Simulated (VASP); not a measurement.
VASP runs on La$_{3}$Al (space group Pm-3m) share one base input (PBEsol GGA, plane waves, VASP's PBE PAW potentials (set 64)) and change the settings named in each case.

### KPOINTS
```
Automatic mesh
0
Gamma
9 9 9
0 0 0
```

**INCAR**
```
SYSTEM = La3Al
PREC = Accurate
ENCUT = 300
EDIFF = 1E-6
NELM = 100
ALGO = Normal
LREAL = .FALSE.
LASPH = .TRUE.
ISMEAR = 0
SIGMA = 0.2
GGA = PS
LMAXMIX = 6
LWAVE = .FALSE.
LCHARG = .FALSE.
ISIF = 2
```

POSCAR:
```
La3Al
1
    4.9774500000     0.0000000000     0.0000000000
    0.0000000000     4.9774500000     0.0000000000
    0.0000000000     0.0000000000     4.9774500000
La Al
3 1
Direct
  0.0000000000   0.5000000000   0.5000000000
  0.5000000000   0.0000000000   0.5000000000
  0.5000000000   0.5000000000   0.0000000000
  0.0000000000   0.0000000000   0.0000000000
```

POTCAR, in this order: La Al (PBE.64 set). Program: vasp_std.

```
change                                                                                                                                      E(σ→0) (eV/atom)  pressure (GPa)  −TS (eV)
------------------------------------------------------------------------------------------------------------------------------------------  ----------------  --------------  --------
base run                                                                                                                                             -5.2170           -2.25   -0.1047
GGA removed, POTCAR La Al (LDA.64 set)                                                                                                               -5.4024             [?]       [?]
GGA_COMPAT = .FALSE., LNONCOLLINEAR = .TRUE., LSORBIT = .TRUE., MAGMOM = 0.0 0.0 0.0 0.0 0.0 0.0 0.0 0.0 0.0 0.0 0.0 0.0, program vasp_ncl           -5.4407             [?]       [?]
KPOINTS 3×3×3 Γ-centred mesh                                                                                                                         -5.2001           -1.80   -0.1603
```

### Question
Complete the blanks.

### Answer

- GGA_COMPAT = .FALSE., LNONCOLLINEAR = .TRUE., LSORBIT = .TRUE., MAGMOM = 0.0 0.0 0.0 0.0 0.0 0.0 0.0 0.0 0.0 0.0 0.0 0.0, program vasp_ncl, pressure (GPa): -2.32
- GGA_COMPAT = .FALSE., LNONCOLLINEAR = .TRUE., LSORBIT = .TRUE., MAGMOM = 0.0 0.0 0.0 0.0 0.0 0.0 0.0 0.0 0.0 0.0 0.0 0.0, program vasp_ncl, −TS (eV): -0.1041
- GGA removed, POTCAR La Al (LDA.64 set), pressure (GPa): -3.74
- GGA removed, POTCAR La Al (LDA.64 set), −TS (eV): -0.1063

Energies of different potentials or functionals have different zeros.  At 300 eV the pressure can carry a Pulay error.

Left out are runs that ran out of time, are held back, or changed the cell or the kind of run, fixed moments of cells without a moment, rows past the twelfth, gaps on odd meshes, pressures of charged cells and columns that move by less than the noise.

The structure comes from a computed database's La3Al entry; how it stands against other phases isn't given here. The cell was not relaxed at this level.
